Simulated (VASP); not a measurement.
Computed with PBEsol GGA, VASP's PBE PAW potentials (set 64) (plane waves; VASP).

VASP input:

INCAR:
```
# general
SYSTEM   = CsPbBr3
PREC     = Accurate
ENCUT    = 400
LREAL    = .FALSE.
LASPH    = .TRUE.

# electronic loop
EDIFF    = 1E-8
NELM     = 100
ALGO     = Normal
LMAXMIX  = 4

# smearing
ISMEAR   = 0
SIGMA    = 0.01

# functional
GGA      = PS

# ions
IBRION   = 8
NSW      = 1

# output
LWAVE    = .FALSE.
LCHARG   = .FALSE.

# other
LEPSILON = .TRUE.
```

### POSCAR
```
CsPbBr3
1
    5.8731067799    -0.0000000000    -0.0000000000
    0.0000000000     5.8731067799    -0.0000000000
    0.0000000000    -0.0000000000     5.8731067799
Cs Pb Br
1 1 3
Direct
  0.0000000000   0.0000000000   0.0000000000
  0.5000000000   0.5000000000   0.5000000000
  0.5000000000   0.0000000000   0.5000000000
  0.0000000000   0.5000000000   0.5000000000
  0.5000000000   0.5000000000   0.0000000000
```

**KPOINTS**
```
K-points
0
Gamma
 5 5 5
```

POTCAR, in this order: Cs_sv Pb_d Br (PBE.64 set). Program: vasp_std.

Output

**OSZICAR**
```
...
RMM:   3    -0.189186583963E+01    0.14865E+00   -0.25346E-01  1406   0.222E+00    0.136E+00
RMM:   4    -0.194802523061E+01   -0.56159E-01   -0.27960E-01  1519   0.220E+00    0.329E-01
RMM:   5    -0.198409190657E+01   -0.36067E-01   -0.10031E-02  1577   0.598E-01    0.917E-02
RMM:   6    -0.199670260638E+01   -0.12611E-01   -0.14217E-03  1602   0.227E-01    0.404E-02
RMM:   7    -0.199836263421E+01   -0.16600E-02   -0.30139E-04  1589   0.886E-02    0.789E-03
RMM:   8    -0.199879193379E+01   -0.42930E-03   -0.98246E-05  1649   0.446E-02    0.642E-03
RMM:   9    -0.199891091717E+01   -0.11898E-03   -0.15760E-05  1639   0.173E-02    0.246E-03
RMM:  10    -0.199891858996E+01   -0.76728E-05   -0.29331E-06  1663   0.729E-03    0.134E-03
RMM:  11    -0.199893613625E+01   -0.17546E-04   -0.19132E-06  1613   0.361E-03    0.180E-04
RMM:  12    -0.199892355390E+01    0.12582E-04   -0.45339E-07  1733   0.196E-03    0.951E-05
RMM:  13    -0.199891965868E+01    0.38952E-05   -0.10934E-06  1639   0.129E-03    0.217E-05
RMM:  14    -0.199891920014E+01    0.45854E-06   -0.24058E-06  1499   0.110E-03    0.125E-05
RMM:  15    -0.199891937809E+01   -0.17795E-06   -0.23022E-06  1374   0.100E-03    0.546E-06
 Linear response DOF=           4
 Linear response progress:
  Degree of freedom:   1/  4
       N       E                     dE             d eps       ncg     rms          rms(c)
RMM:   1    -0.193132045028E+00   -0.19313E+00    0.87885E-02  1807   0.940E-01
RMM:   2    -0.194919040441E+00   -0.17870E-02   -0.38134E-03  1574   0.226E-01    0.218E-02
RMM:   3    -0.195150919514E+00   -0.23188E-03   -0.61802E-04  1550   0.945E-02    0.765E-03
RMM:   4    -0.195206997387E+00   -0.56078E-04   -0.61505E-05  1588   0.326E-02    0.443E-03
RMM:   5    -0.195268612033E+00   -0.61615E-04   -0.15649E-05  1582   0.163E-02    0.142E-03
RMM:   6    -0.195271794023E+00   -0.31820E-05   -0.18916E-06  1664   0.652E-03    0.887E-04
RMM:   7    -0.195263830169E+00    0.79639E-05   -0.50668E-07  1591   0.323E-03    0.263E-04
RMM:   8    -0.195267992462E+00   -0.41623E-05   -0.16764E-07  1566   0.132E-03    0.941E-05
RMM:   9    -0.195268628414E+00   -0.63595E-06   -0.10114E-07  1677   0.726E-04    0.634E-05
RMM:  10    -0.195267722259E+00    0.90616E-06   -0.88933E-08  1648   0.408E-04    0.113E-05
RMM:  11    -0.195267757654E+00   -0.35395E-07   -0.87369E-08  1713   0.275E-04    0.520E-06
RMM:  12    -0.195267787780E+00   -0.30126E-07   -0.86422E-08  1791   0.228E-04    0.203E-06
RMM:  13    -0.195267767439E+00    0.20341E-07   -0.84144E-08  1700   0.207E-04    0.958E-07
RMM:  14    -0.195267778049E+00   -0.10610E-07   -0.83680E-08  1552   0.200E-04    0.296E-07
RMM:  15    -0.195267779609E+00   -0.15598E-08   -0.79001E-08  1471   0.196E-04    0.157E-07
 Linear response progress:
  Degree of freedom:   2/  4
       N       E                     dE             d eps       ncg     rms          rms(c)
RMM:   1    -0.340553659557E+00   -0.34055E+00   -0.21274E-01  1390   0.392E+00
RMM:   2    -0.341920966699E+00   -0.13673E-02   -0.10010E-02  1402   0.677E-01    0.794E-02
RMM:   3    -0.341654142576E+00    0.26682E-03   -0.72937E-04  1541   0.176E-01    0.524E-02
RMM:   4    -0.341252177811E+00    0.40196E-03   -0.10504E-04  1512   0.654E-02    0.651E-03
RMM:   5    -0.341244066153E+00    0.81117E-05   -0.14623E-05  1590   0.219E-02    0.262E-03
RMM:   6    -0.341283547157E+00   -0.39481E-04   -0.38915E-06  1594   0.100E-02    0.545E-04
RMM:   7    -0.341278436467E+00    0.51107E-05   -0.84945E-07  1599   0.387E-03    0.403E-04
RMM:   8    -0.341286763897E+00   -0.83274E-05   -0.17460E-07  1590   0.173E-03    0.137E-04
RMM:   9    -0.341285211396E+00    0.15525E-05   -0.71046E-08  1678   0.919E-04    0.353E-05
RMM:  10    -0.341285754788E+00   -0.54339E-06   -0.41973E-08  1664   0.485E-04    0.149E-05
RMM:  11    -0.341285892002E+00   -0.13721E-06   -0.37817E-08  1717   0.317E-04    0.103E-05
RMM:  12    -0.341286046920E+00   -0.15492E-06   -0.26934E-08  1733   0.243E-04    0.417E-06
RMM:  13    -0.341286122650E+00   -0.75730E-07   -0.23291E-08  1754   0.204E-04    0.234E-06
RMM:  14    -0.341286151749E+00   -0.29099E-07   -0.22359E-08  1757   0.184E-04    0.162E-06
RMM:  15    -0.341286181837E+00   -0.30089E-07   -0.26508E-08  1793   0.175E-04    0.537E-07
RMM:  16    -0.341286184516E+00   -0.26783E-08   -0.17142E-08  1707   0.170E-04    0.703E-07
 Linear response progress:
  Degree of freedom:   3/  4
       N       E                     dE             d eps       ncg     rms          rms(c)
RMM:   1    -0.149936066758E+00   -0.14994E+00    0.69982E-02  2699   0.136E+00
RMM:   2    -0.148810072522E+00    0.11260E-02   -0.64857E-03  2228   0.360E-01    0.335E-02
RMM:   3    -0.149037739700E+00   -0.22767E-03   -0.89927E-04  2393   0.155E-01    0.181E-02
RMM:   4    -0.149287889344E+00   -0.25015E-03   -0.10140E-04  2309   0.428E-02    0.826E-03
RMM:   5    -0.149399387882E+00   -0.11150E-03   -0.19465E-05  2426   0.200E-02    0.464E-03
RMM:   6    -0.149355631004E+00    0.43757E-04   -0.45672E-06  2352   0.917E-03    0.990E-04
RMM:   7    -0.149374504325E+00   -0.18873E-04   -0.71776E-07  2279   0.363E-03    0.484E-04
RMM:   8    -0.149377115678E+00   -0.26114E-05   -0.18038E-07  2364   0.175E-03    0.151E-04
RMM:   9    -0.149376948358E+00    0.16732E-06   -0.60647E-08  2487   0.815E-04    0.749E-05
RMM:  10    -0.149377768253E+00   -0.81990E-06   -0.27271E-08  2504   0.420E-04    0.270E-05
RMM:  11    -0.149377723829E+00    0.44424E-07    0.12315E-07  2589   0.264E-04    0.120E-05
RMM:  12    -0.149377759783E+00   -0.35954E-07   -0.26830E-08  2659   0.208E-04    0.405E-06
RMM:  13    -0.149377729430E+00    0.30353E-07   -0.26455E-07  2659   0.187E-04    0.240E-06
RMM:  14    -0.149377723540E+00    0.58895E-08   -0.42312E-07  2698   0.179E-04    0.153E-06
RMM:  15    -0.149377721927E+00    0.16137E-08   -0.34611E-07  2589   0.175E-04    0.929E-07
RMM:  16    -0.149377722886E+00   -0.95918E-09   -0.32674E-07  2448   0.173E-04    0.659E-07
RMM:  17    -0.149377723807E+00   -0.92094E-09   -0.34487E-07  2435   0.172E-04    0.124E-07
RMM:  18    -0.149377724209E+00   -0.40268E-09   -0.34805E-07  2439   0.172E-04    0.695E-08
 Linear response progress:
  Degree of freedom:   4/  4
       N       E                     dE             d eps       ncg     rms          rms(c)
RMM:   1    -0.148876763009E+00   -0.14888E+00    0.10624E-01  1872   0.145E+00
RMM:   2    -0.148543427707E+00    0.33334E-03   -0.28524E-03  1475   0.379E-01    0.105E-01
RMM:   3    -0.149021921152E+00   -0.47849E-03   -0.61722E-04  1543   0.153E-01    0.475E-02
RMM:   4    -0.149458315675E+00   -0.43639E-03   -0.14313E-04  1498   0.599E-02    0.896E-03
RMM:   5    -0.149504859285E+00   -0.46544E-04   -0.17014E-05  1640   0.234E-02    0.500E-03
RMM:   6    -0.149494754151E+00    0.10105E-04   -0.43416E-06  1555   0.103E-02    0.112E-03
RMM:   7    -0.149506347060E+00   -0.11593E-04   -0.61293E-07  1608   0.388E-03    0.956E-04
RMM:   8    -0.149511262216E+00   -0.49152E-05   -0.18057E-07  1535   0.172E-03    0.392E-04
RMM:   9    -0.149510574581E+00    0.68764E-06   -0.14279E-07  1700   0.770E-04    0.159E-04
RMM:  10    -0.149510644295E+00   -0.69714E-07   -0.17819E-08  1619   0.421E-04    0.293E-05
RMM:  11    -0.149510479087E+00    0.16521E-06    0.11367E-07  1719   0.281E-04    0.190E-05
RMM:  12    -0.149510472577E+00    0.65098E-08   -0.16068E-07  1759   0.222E-04    0.160E-05
RMM:  13    -0.149510492633E+00   -0.20056E-07   -0.56097E-08  1787   0.200E-04    0.215E-06
RMM:  14    -0.149510495092E+00   -0.24589E-08   -0.97025E-08  1796   0.191E-04    0.119E-06
 Linear response finished
```

### OUTCAR
```
------------------------ aborting loop because EDIFF is reached ----------------------------------------

 HEAD OF MICROSCOPIC STATIC DIELECTRIC TENSOR (INDEPENDENT PARTICLE, excluding Hartree and local field effects)
 ------------------------------------------------------
           4.649473     0.000000     0.000000
          -0.000000     4.649473     0.000000
          -0.000000     0.000000     4.649473
 ------------------------------------------------------

 MACROSCOPIC STATIC DIELECTRIC TENSOR (including local field effects in DFT)
 ------------------------------------------------------
           4.283048    -0.000000    -0.000000
          -0.000000     4.283048    -0.000000
          -0.000000    -0.000000     4.283048
 ------------------------------------------------------

 PIEZOELECTRIC TENSOR (including local field effects)  for field in x, y, z        (e  Angst)
          XX          YY          ZZ          XY          YZ          ZX
  --------------------------------------------------------------------------------
  x     0.00000     0.00000     0.00000     0.00000     0.00000     0.00000
  y     0.00000     0.00000     0.00000     0.00000     0.00000     0.00000
  z     0.00000     0.00000     0.00000     0.00000     0.00000     0.00000

 PIEZOELECTRIC TENSOR (including local field effects)  for field in x, y, z        (C/m^2)
          XX          YY          ZZ          XY          YZ          ZX
  --------------------------------------------------------------------------------
  x     0.00000     0.00000     0.00000     0.00000     0.00000     0.00000
  y     0.00000     0.00000     0.00000     0.00000     0.00000     0.00000
  z     0.00000     0.00000     0.00000     0.00000     0.00000     0.00000

 BORN EFFECTIVE CHARGES (including local field effects) (in |e|, cummulative output)
 ---------------------------------------------------------------------------------
 ion    1
    1     1.26142     0.00000     0.00000
    2    -0.00000     1.26142    -0.00000
    3    -0.00000    -0.00000     1.26142
 ion    2
    1     4.23930     0.00000    -0.00000
    2     0.00000     4.23930    -0.00000
    3     0.00000     0.00000     4.23930
 ion    3
    1    -0.87289    -0.00000    -0.00000
    2    -0.00000    -3.75494     0.00000
    3     0.00000     0.00000    -0.87289
 ion    4
    1    -3.75494     0.00000     0.00000
    2    -0.00000    -0.87289     0.00000
    3     0.00000    -0.00000    -0.87289
 ion    5
    1    -0.87289     0.00000     0.00000
    2    -0.00000    -0.87289    -0.00000
    3     0.00000    -0.00000    -3.75494

   1 f  =    3.061314 THz    19.234806 2PiTHz  102.114460 cm-1    12.660574 meV
             X         Y         Z           dx          dy          dz
      0.000000  0.000000  0.000000    -0.004664    0.015402    0.000000
      2.936553  2.936553  2.936553    -0.131838    0.435400   -0.000000
      2.936553  0.000000  2.936553    -0.018656   -0.847710   -0.000000
      0.000000  2.936553  2.936553     0.256683    0.061613   -0.000000
      2.936553  2.936553  0.000000    -0.018656    0.061613   -0.000000

   2 f  =    3.061314 THz    19.234806 2PiTHz  102.114460 cm-1    12.660574 meV
             X         Y         Z           dx          dy          dz
      0.000000  0.000000  0.000000    -0.000000    0.000000   -0.016092
      2.936553  2.936553  2.936553    -0.000000    0.000000   -0.454923
      2.936553  0.000000  2.936553    -0.000000   -0.000000   -0.064375
      0.000000  2.936553  2.936553     0.000000    0.000000   -0.064375
      2.936553  2.936553  0.000000    -0.000000    0.000000    0.885719

   3 f  =    3.061314 THz    19.234806 2PiTHz  102.114460 cm-1    12.660574 meV
             X         Y         Z           dx          dy          dz
      0.000000  0.000000  0.000000    -0.015402   -0.004664    0.000000
      2.936553  2.936553  2.936553    -0.435400   -0.131838    0.000000
      2.936553  0.000000  2.936553    -0.061613    0.256683    0.000000
      0.000000  2.936553  2.936553     0.847710   -0.018656    0.000000
      2.936553  2.936553  0.000000    -0.061613   -0.018656    0.000000

   4 f  =    1.228854 THz     7.721118 2PiTHz   40.990158 cm-1     5.082130 meV
             X         Y         Z           dx          dy          dz
      0.000000  0.000000  0.000000    -0.236947    0.094378    0.097874
      2.936553  2.936553  2.936553     0.554797   -0.220980   -0.229166
      2.936553  0.000000  2.936553    -0.412079   -0.087926    0.170215
      0.000000  2.936553  2.936553     0.220748    0.164135    0.170215
      2.936553  2.936553  0.000000    -0.412079    0.164135   -0.091183

   5 f  =    1.228854 THz     7.721118 2PiTHz   40.990158 cm-1     5.082130 meV
             X         Y         Z           dx          dy          dz
      0.000000  0.000000  0.000000    -0.120257   -0.053714   -0.239339
      2.936553  2.936553  2.936553     0.281575    0.125769    0.560398
      2.936553  0.000000  2.936553    -0.209142    0.050042   -0.416240
      0.000000  2.936553  2.936553     0.112036   -0.093416   -0.416240
      2.936553  2.936553  0.000000    -0.209142   -0.093416    0.222977

   6 f  =    1.228854 THz     7.721118 2PiTHz   40.990158 cm-1     5.082130 meV
             X         Y         Z           dx          dy          dz
      0.000000  0.000000  0.000000    -0.063441   -0.250675    0.088135
      2.936553  2.936553  2.936553     0.148543    0.586940   -0.206362
      2.936553  0.000000  2.936553    -0.110331    0.233538    0.153277
      0.000000  2.936553  2.936553     0.059104   -0.435954    0.153277
      2.936553  2.936553  0.000000    -0.110331   -0.435954   -0.082109

   7 f  =    0.668593 THz     4.200895 2PiTHz   22.301871 cm-1     2.765078 meV
             X         Y         Z           dx          dy          dz
      0.000000  0.000000  0.000000     0.000000    0.000000    0.000000
      2.936553  2.936553  2.936553     0.000000    0.000000    0.000000
      2.936553  0.000000  2.936553     0.589935   -0.000000    0.293391
      0.000000  2.936553  2.936553     0.000000   -0.256708   -0.293391
      2.936553  2.936553  0.000000    -0.589935    0.256708    0.000000

   8 f  =    0.668593 THz     4.200895 2PiTHz   22.301871 cm-1     2.765078 meV
...
```
(Selected blocks of OUTCAR.)

File OUTCAR:
```
 val. band max:        0.5304341690   @ k =   0.4000   0.4000   0.4000

 cond. band min:       3.1081441094   @ k =   0.4000   0.4000   0.4000


 Fermi energy:         0.6167183193

 k-point     1 :       0.0000    0.0000    0.0000
  band No.  band energies     occupation
      1     -20.2593      2.00000
      2     -15.6213      2.00000
      3     -15.6213      2.00000
      4     -15.4499      2.00000
      5     -15.4499      2.00000
      6     -15.4499      2.00000
      7     -13.6457      2.00000
      8     -12.9122      2.00000
      9     -12.9122      2.00000
     10      -7.0361      2.00000
     11      -7.0361      2.00000
     12      -7.0361      2.00000
     13      -5.8381      2.00000
     14      -3.1882      2.00000
     15      -3.1882      2.00000
     16      -3.1882      2.00000
     17      -0.9784      2.00000
     18      -0.9784      2.00000
     19      -0.9784      2.00000
     20      -0.8599      2.00000
     21      -0.8599      2.00000
     22      -0.8599      2.00000
     23       4.0692      0.00000
     24       5.2115      0.00000
     25       5.2115      0.00000
     26       5.9539      0.00000

 k-point     2 :       0.2000    0.0000    0.0000
  band No.  band energies     occupation
      1     -20.2589      2.00000
      2     -15.6213      2.00000
      3     -15.5985      2.00000
      4     -15.4502      2.00000
      5     -15.4502      2.00000
      6     -15.4499      2.00000
      7     -13.6010      2.00000
      8     -12.9981      2.00000
      9     -12.9115      2.00000
     10      -7.0319      2.00000
     11      -7.0316      2.00000
     12      -7.0316      2.00000
     13      -6.1716      2.00000
     14      -3.1572      2.00000
     15      -3.1572      2.00000
     16      -2.5099      2.00000
     17      -1.0265      2.00000
     18      -1.0247      2.00000
     19      -1.0247      2.00000
     20      -0.9032      2.00000
     21      -0.9032      2.00000
     22      -0.8692      2.00000
...
```

The dielectric response may not be converged in the k-mesh. The mesh misses the zone corner R (0.5, 0.5, 0.5), where the band edges of this cubic perovskite lie, so the printed band edges, taken from mesh points only, give too wide a gap. Unless said otherwise, spin-orbit coupling is left out, though it shifts the bands of the heavy elements here.

The compound is CsPbBr3 in the cubic perovskite structure, the ideal cubic form; the compound distorts at low or room temperature. It was relaxed first.
